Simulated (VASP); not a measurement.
# Si5I in VASP: work function with r2SCAN+rVV10

Aim: the work function of Si5I with r2SCAN+rVV10.

Program: VASP 6.6.1. These are calculated values, not measurements. Logs are shortened: lines on timing, memory, paths and dates and some standing lists are left out, and cuts for length are marked.

## 1. The slab as given

The cell holds a slab with vacuum, 12 atoms: a = 3.840 Å, b = 3.840 Å, c = 32.247 Å, α = 90.00°, β = 90.00°, γ = 120.00°.

The cell was built by a generator and needn't be a form met in nature.

## 2. Work function, r2SCAN+rVV10

Input file INCAR:

```
SYSTEM = Si5I
  ALGO = Normal
  BPARAM = 11.95
  CPARAM = 0.0093
  DIPOL = 0.5 0.5 0.500
  EDIFF = 1E-6
  ENCUT = 520
  IDIPOL = 3
  ISIF = 2
  ISMEAR = 0
  IVDW_NL = 2
  KPAR = 4
  LASPH = .True.
  LCHARG = .True.
  LDIPOL = .True.
  LMIXTAU = .True.
  LREAL = .False.
  LUSE_VDW = .True.
  LVACPOTAV = .True.
  LVHAR = .True.
  LWAVE = .False.
  METAGGA = R2SCAN
  NELM = 80
  PREC = Accurate
  SIGMA = 0.03
```

Input file KPOINTS:

```
k-points
0
Gamma
  10 10 1
  0 0 0
```

Input file POSCAR:

```
Si5I                                    
1.0
    3.8404525000      0.0000000000      0.0000000000
   -1.9202262000      3.3259294700      0.0000000000
    0.0000000000      0.0000000000     32.2467562400
  Si              I             
    10     2
Direct
     0.0000000000000000    0.0000000000000000    0.2935547539785283
     0.6666669999999968    0.3333330000000032    0.3173354449160368
     0.6666669999999968    0.3333330000000032    0.3903810278977754
     0.3333330000000032    0.6666669999999968    0.4147830778571070
     0.3333330000000032    0.6666669999999968    0.4877918616188778
     0.0000000000000000    0.0000000000000000    0.5122112383811157
     0.0000000000000000    1.0000000000000000    0.5852169221428929
     0.6666669999999968    0.3333330000000032    0.6096189721022245
     0.6666669999999968    0.3333330000000032    0.6826645550839633
     0.3333330000000032    0.6666669999999968    0.7064452460214715
     0.3333330000000032    0.6666669999999968    0.7823280800170587
     1.0000000000000000    0.0000000000000000    0.2176719199829412
```

Potentials or basis: VASP PAW PBE potentials, release 64 (Si, I).

Started as:

```console
cat potpaw_PBE.64/Si/POTCAR potpaw_PBE.64/I/POTCAR > POTCAR
mpirun -np 4 vasp_std > vasp.out
```

OUTCAR:

```text
SYSTEM = Si5I
   BPARAM = 11.95
   EDIFF = 1E-6
   ENCUT = 520
   ISIF = 2
   ISMEAR = 0
   IVDW_NL = 2
   LASPH = .True.
   LREAL = .False.
   METAGGA = R2SCAN
   NELM = 80
   PREC = Accurate

 ion  position               nearest neighbor table
   1  0.000  0.000  0.294-   2 2.35   2 2.35   2 2.35  12 2.45
   2  0.667  0.333  0.317-   1 2.35   1 2.35   1 2.35   3 2.36
   3  0.667  0.333  0.390-   4 2.35   4 2.35   4 2.35   2 2.36
   4  0.333  0.667  0.415-   3 2.35   3 2.35   3 2.35   5 2.35
   5  0.333  0.667  0.488-   6 2.35   6 2.35   6 2.35   4 2.35
   6  0.000  0.000  0.512-   5 2.35   5 2.35   5 2.35   7 2.35
   7  0.000  0.000  0.585-   8 2.35   8 2.35   8 2.35   6 2.35
   8  0.667  0.333  0.610-   7 2.35   7 2.35   7 2.35   9 2.36
   9  0.667  0.333  0.683-  10 2.35  10 2.35  10 2.35   8 2.36
  10  0.333  0.667  0.706-   9 2.35   9 2.35   9 2.35  11 2.45
  11  0.333  0.667  0.782-  10 2.45
  12  0.000  0.000  0.218-   1 2.45

  LATTYP: Found a hexagonal cell.
 ALAT       =     3.8404525000
 C/A-ratio  =     8.3966033273

  Lattice vectors:

 A1 = (   3.8404525000,   0.0000000000,   0.0000000000)
 A2 = (  -1.9202262000,   3.3259294700,   0.0000000000)
 A3 = (   0.0000000000,   0.0000000000,  32.2467562400)

Analysis of symmetry for initial positions (statically):
=====================================================================
 Subroutine PRICEL returns:
 Original cell was already a primitive cell.

 Routine SETGRP: Setting up the symmetry group for a
 hexagonal supercell.

 Subroutine GETGRP returns: Found 12 space group operations
 (whereof  6 operations were pure point group operations)
 out of a pool of 24 trial point group operations.

The static configuration has the point symmetry C_3v.
 The point group associated with its full space group is D_3d.

Analysis of symmetry for dynamics (positions and initial velocities):
=====================================================================
 Subroutine PRICEL returns:
 Original cell was already a primitive cell.

 Routine SETGRP: Setting up the symmetry group for a
 hexagonal supercell.

 Subroutine GETGRP returns: Found 12 space group operations
 (whereof  6 operations were pure point group operations)
 out of a pool of 24 trial point group operations.

The dynamic configuration has the point symmetry C_3v.
 The point group associated with its full space group is D_3d.

 Subroutine INISYM returns: Found 12 space group operations
 (whereof  6 operations are pure point group operations),
 and found     1 'primitive' translations

----------------------------------------------------------------------------------------

                                     Primitive cell

  volume of cell :     411.8902

  direct lattice vectors                    reciprocal lattice vectors
     3.840452500  0.000000000  0.000000000     0.260385983  0.150333912  0.000000000
    -1.920226200  3.325929470  0.000000000     0.000000000  0.300667831  0.000000000
     0.000000000  0.000000000 32.246756240     0.000000000  0.000000000  0.031010871

  length of vectors
     3.840452500  3.840452512 32.246756240     0.300667832  0.300667831  0.031010871

  position of ions in fractional coordinates (direct lattice)
     0.000000000  0.000000000  0.293554754
     0.666667000  0.333333000  0.317335445
     0.666667000  0.333333000  0.390381028
     0.333333000  0.666667000  0.414783078
     0.333333000  0.666667000  0.487791862
     0.000000000  0.000000000  0.512211238
     0.000000000  0.000000000  0.585216922
     0.666667000  0.333333000  0.609618972
     0.666667000  0.333333000  0.682664555
     0.333333000  0.666667000  0.706445246
     0.333333000  0.666667000  0.782328080
     0.000000000  0.000000000  0.217671920

  ion indices of the primitive-cell ions
   primitive index   ion index
                 1           1
                 2           2
                 3           3
                 4           4
                 5           5
                 6           6
                 7           7
                 8           8
                 9           9
                10          10
                11          11
                12          12

----------------------------------------------------------------------------------------

 KPOINTS: k-points

Automatic generation of k-mesh.
 Grid dimensions read from file:
 generate k-points for:   10   10    1

 Generating k-lattice:

  Cartesian coordinates                     Fractional coordinates (reciprocal lattice)
     0.026038598  0.015033391  0.000000000     0.100000000  0.000000000  0.000000000
     0.000000000  0.030066783  0.000000000     0.000000000  0.100000000  0.000000000
     0.000000000  0.000000000  0.031010871     0.000000000  0.000000000  1.000000000

  Length of vectors
     0.030066783  0.030066783  0.031010871

  Shift w.r.t. Gamma in fractional coordinates (k-lattice)
     0.000000000  0.000000000  0.000000000

 Subroutine IBZKPT returns following result:
 ===========================================

 Found     14 irreducible k-points:

 Following reciprocal coordinates:
            Coordinates               Weight
  0.000000  0.000000  0.000000      1.000000
  0.100000  0.000000  0.000000      6.000000
  0.200000  0.000000  0.000000      6.000000
  0.300000 -0.000000  0.000000      6.000000
  0.400000 -0.000000  0.000000      6.000000
  0.500000 -0.000000  0.000000      3.000000
  0.100000  0.100000  0.000000      6.000000
  0.200000  0.100000  0.000000     12.000000
  0.300000  0.100000  0.000000     12.000000
  0.400000  0.100000  0.000000     12.000000
  0.200000  0.200000  0.000000      6.000000
  0.300000  0.200000  0.000000     12.000000
  0.400000  0.200000  0.000000      6.000000
  0.300000  0.300000  0.000000      6.000000
   k-points           NKPTS =     14   k-points in BZ     NKDIM =     14   number of bands    NBANDS=     34
   number of dos      NEDOS =    301   number of ions     NIONS =     12
   total plane-waves  NPLWV = 216000
   dimension x,y,z NGX =    30 NGY =   30 NGZ =  240
   dimension x,y,z NGXF=    60 NGYF=   60 NGZF=  480
   ions per type =              10   2
   NGX,Y,Z   is equivalent  to a cutoff of  12.99, 12.99, 12.37 a.u.
   NGXF,Y,Z  is equivalent  to a cutoff of  25.97, 25.97, 24.75 a.u.
 SYSTEM =  Si5I
   PREC   = accura    normal or accurate (medium, high low for compatibility)
   ISTART =      0    job   : 0-new  1-cont  2-samecut
   ICHARG =      2    charge: 1-file 2-atom 10-const
   ISPIN  =      1    spin polarized calculation?
   LNONCOLLINEAR =      F non collinear calculations
   LSORBIT =      F    spin-orbit coupling
   LASPH  =      T    aspherical Exc in radial PAW
   ENCUT  =  520.0 eV  38.22 Ry    6.18 a.u.   7.14  7.14 59.96*2*pi/ulx,y,z
   NELM   =     80;   NELMIN=  2; NELMDL= -5     # of ELM steps
   EDIFF  = 0.1E-05   stopping-criterion for ELM
   LREAL  =      F    real-space projection
   EDIFFG = 0.1E-04   stopping-criterion for IOM
   NSW    =      0    number of steps for IOM
   IBRION =     -1    ionic relax: 0-MD 1-quasi-New 2-CG
   NFREE  =      0    steps in history (QN), initial steepest desc. (CG)
   ISIF   =      2    stress and relaxation
   ISYM   =      2    0-nonsym 1-usesym 2-fastsym
   POTIM  = 0.5000    time-step for ionic-motion
   TEBEG  =    0.0;   TEEND  =   0.0 temperature during run
   PSTRESS=    0.0 pullay stress
   NELECT =      54.0000    total number of electrons
   NUPDOWN=      -1.0000    fix difference up-down
   EMIN   =  10.00;   EMAX   =-10.00  energy-range for DOS
   EFERMI =   0.00;   METHOD = LEGACY
   ISMEAR =     0;   SIGMA  =   0.03  broadening in eV -4-tet -1-fermi 0-gaus
   EFERMI_NEDOS =   21; number of points for ismear=-14 and -15
   IALGO  =     38    algorithm
   IMIX   =      4    mixing-type and parameters
     AMIX     =   0.40;   BMIX     =  1.00
     AMIX_MAG =   1.60;   BMIX_MAG =  1.00
  volume/ion in A,a.u.               =      34.32       231.63
  Fermi-wavevector in a.u.,A,eV,Ry     =   0.831660  1.571609  9.410574  0.691658
  Thomas-Fermi vector in A             =   1.944584
   LORBIT       =      0    0 simple, 1 ext, 2 COOP (PROOUT), +10 PAW based schemes
   METAGGA = R2SCAN    functional components
   LHFCALC =     F    Hartree Fock is set to
   AEXX    =    0.0000 exact exchange contribution
   IVDW_NL    =     2    kernel type
   BPARAM     =11.9500
   IVDW    =     0    specifies the selected vdW correction
   LEPSILON=     F    determine dielectric tensor
   LRPA    =     F    only Hartree local field effects (RPA)
 non-spin polarized calculation
 Gauss-broadening in eV      SIGMA  =   0.03
  energy-cutoff  :      520.00
  volume of cell :      411.89
 maximum number of plane-waves:     11145
 NGX is ok and might be reduce to    30
   NGX = 15   NGY = 15   NGZ =119

 number of electron      54.0000000 magnetization

 dipolmoment           0.000000      0.000000     -0.000425 electrons x Angstroem

 Free energy of the ion-electron system (eV)
  ---------------------------------------------------
  ext. energy  EPLUGINS =         0.00000000
  ---------------------------------------------------
  free energy    TOTEN  =      -135.98346825 eV

  energy without entropy =     -135.98346825  energy(sigma->0) =     -135.98346825

 E-fermi :   2.3098     XC(G=0):  -6.7324

 val. band max:        2.1561047338   @ k =   0.0000   0.0000   0.0000
 cond. band min:       2.6634575860   @ k =   0.4000  -0.0000   0.0000
 fundamental gap:      0.5073528522
 Fermi energy:         2.3097663312

 k-point     1 :       0.0000    0.0000    0.0000
  band No.  band energies     occupation
      1     -11.8756      2.00000
      2     -11.8696      2.00000
      3     -10.6864      2.00000
      4     -10.2841      2.00000
      5      -9.6915      2.00000
      6      -9.0368      2.00000
[... 26 lines left out ...]
     33       4.6908      0.00000
     34       4.6908      0.00000

 k-point     2 :       0.1000    0.0000    0.0000
  band No.  band energies     occupation
      1     -11.8051      2.00000
      2     -11.7991      2.00000
      3     -10.5655      2.00000
      4     -10.1669      2.00000
      5      -9.5769      2.00000
      6      -8.9221      2.00000
[... 26 lines left out ...]
     33       4.8379      0.00000
     34       4.9713      0.00000

 k-point     3 :       0.2000    0.0000    0.0000
  band No.  band energies     occupation
      1     -11.6110      2.00000
      2     -11.6050      2.00000
      3     -10.2066      2.00000
      4      -9.8194      2.00000
      5      -9.2385      2.00000
      6      -8.5842      2.00000
[... 26 lines left out ...]
     33       4.7366      0.00000
     34       5.1928      0.00000
[... 334 lines left out ...]
 k-point    13 :       0.4000    0.2000    0.0000
  band No.  band energies     occupation
      1     -10.9462      2.00000
      2     -10.9402      2.00000
      3      -7.9508      2.00000
      4      -7.7942      2.00000
      5      -7.5054      2.00000
      6      -7.0961      2.00000
[... 26 lines left out ...]
     33       5.2738      0.00000
     34       5.3282      0.00000

 k-point    14 :       0.3000    0.3000    0.0000
  band No.  band energies     occupation
      1     -10.9187      2.00000
      2     -10.9126      2.00000
      3      -7.8081      2.00000
      4      -7.6135      2.00000
      5      -7.3396      2.00000
      6      -7.0787      2.00000
[... 26 lines left out ...]
     33       5.3245      0.00000
     34       6.1614      0.00000

------------------------ aborting loop because EDIFF is reached ----------------------------------------

  FORCE on cell =-STRESS in cart. coord.  units (eV):
  Direction    XX          YY          ZZ          XY          YZ          ZX
  --------------------------------------------------------------------------------------
  -------------------------------------------------------------------------------------
  Total        4.7564878      4.7564879      0.6458033      0.0000001      0.0000000      0.0000000
  in kB       18.5018645     18.5018650      2.5120562      0.0000003      0.0000000      0.0000000
  external PRESSURE =      13.1719286 kB  Pullay stress =       0.0000000 kB

 VOLUME and BASIS-vectors are now :
 -----------------------------------------------------------------------------
  energy-cutoff  :      520.00
  volume of cell :      411.89
      direct lattice vectors                 reciprocal lattice vectors
     3.840452500  0.000000000  0.000000000     0.260385983  0.150333912  0.000000000
    -1.920226200  3.325929470  0.000000000     0.000000000  0.300667831  0.000000000
     0.000000000  0.000000000 32.246756240     0.000000000  0.000000000  0.031010871

 POSITION                                       TOTAL-FORCE (eV/Angst)
 -----------------------------------------------------------------------------------
      0.00000      0.00000      9.46619         0.000000     -0.000000      0.001291
      1.92023      1.10864     10.23304        -0.000000      0.000000      0.007256
      1.92023      1.10864     12.58852         0.000000      0.000000      0.004792
     -0.00000      2.21729     13.37541         0.000000     -0.000000      0.008294
     -0.00000      2.21729     15.72971         0.000000      0.000000      0.008770
      0.00000      0.00000     16.51715         0.000000     -0.000000     -0.008770
      0.00000      0.00000     18.87135        -0.000000      0.000000     -0.008294
      1.92023      1.10864     19.65823         0.000000      0.000000     -0.004792
      1.92023      1.10864     22.01372         0.000000     -0.000000     -0.007256
     -0.00000      2.21729     22.78057        -0.000000      0.000000     -0.001291
     -0.00000      2.21729     25.22754        -0.000000      0.000000      0.093790
      0.00000      0.00000      7.01921         0.000000     -0.000000     -0.093790
 -----------------------------------------------------------------------------------
    total drift:                                0.000957     -0.000552     -0.020098

  FREE ENERGIE OF THE ION-ELECTRON SYSTEM (eV)
  ---------------------------------------------------
  free  energy   TOTEN  =      -135.9834682516 eV

  energy  without entropy=     -135.9834682516  energy(sigma->0) =     -135.98346825

 vacuum level on the upper side and lower side of the slab         6.908         6.914
```

Wall time 21 min (4 MPI ranks of Intel Xeon 6975P-C (Granite Rapids), shared host); peak memory 1.4 GiB.

Results:

```
Free energy                            : -135.9835 eV
Largest force                          : 0.094 eV/Å
Band gap on the k mesh                 : 0.51 eV, indirect (least direct gap 1.37 eV)
Ionisation potential of the upper face : 4.75 eV
```

Forces on the atoms (eV/Å):
```
Si   0.000  0.000  0.001
Si   0.000  0.000  0.007
Si   0.000  0.000  0.005
Si   0.000  0.000  0.008
Si   0.000  0.000  0.009
Si   0.000  0.000 -0.009
Si   0.000  0.000 -0.008
Si   0.000  0.000 -0.005
Si   0.000  0.000 -0.007
Si   0.000  0.000 -0.001
I    0.000  0.000  0.094
I    0.000  0.000 -0.094
```

Caveat: the PAW data sets were made with another functional, which shifts forces and pressure a little; spin-orbit coupling is left out, which moves the levels of the heavy elements.
